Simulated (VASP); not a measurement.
All values below come from PBEsol GGA, VASP's PBE PAW potentials (set 64) (plane waves; VASP).

Input for VASP

KPOINTS:
```
Automatic
0
G
  14 14 14
0 0 0
```

**POSCAR**
```
ZrN
1
    0.0000000000     2.2540584157     2.2540584157
    2.2540584157     0.0000000000     2.2540584157
    2.2540584157     2.2540584157     0.0000000000
Zr N
1 1
Direct
  0.0000000000   0.0000000000   0.0000000000
  0.5000000000   0.5000000000   0.5000000000
```

**INCAR**
```
SYSTEM = ZrN
PREC = Accurate
ENCUT = 520
EDIFF = 1E-7
NELM = 100
ALGO = Normal
LREAL = .FALSE.
LASPH = .TRUE.
ISMEAR = 1
SIGMA = 0.1
GGA = PS
LMAXMIX = 4
LWAVE = .FALSE.
LCHARG = .FALSE.
ISIF = 2
```

POTCAR, in this order: Zr_sv N (PBE.64 set). Program: vasp_std.

**Question.** What does the run give for the energy per atom (σ→0), pressure, band gap (on the k-mesh)?

**Answer.** 
```yaml
energy per atom (σ→0): -10.764 eV/atom
band gap (on the k-mesh): none (metal, semimetal or under 0.01 eV)
pressure: 8.83 GPa
```

### OSZICAR
```
...
DAV:   7    -0.215530130739E+02    0.66179E-01   -0.96070E-01  3376   0.815E+00    0.737E+00
DAV:   8    -0.215323036519E+02    0.20709E-01   -0.16805E-01  2880   0.389E+00    0.988E-01
DAV:   9    -0.215277439986E+02    0.45597E-02   -0.39182E-02  3308   0.133E+00    0.432E-01
DAV:  10    -0.215275442282E+02    0.19977E-03   -0.32835E-03  2840   0.677E-01    0.204E-01
DAV:  11    -0.215275290110E+02    0.15217E-04   -0.21222E-04  2884   0.181E-01    0.371E-02
DAV:  12    -0.215275257744E+02    0.32365E-05   -0.45335E-06  3520   0.238E-02    0.961E-03
DAV:  13    -0.215275258422E+02   -0.67752E-07   -0.56698E-07  2960   0.891E-03
   1 F= -.21527526E+02 E0= -.21527190E+02  d E =-.100648E-02
```

The compound is ZrN in the rock salt structure. This cell is one point of a volume scan, at 0.97 of the reference volume. The electron count is odd and the run is not spin-polarised, which forces a metal.
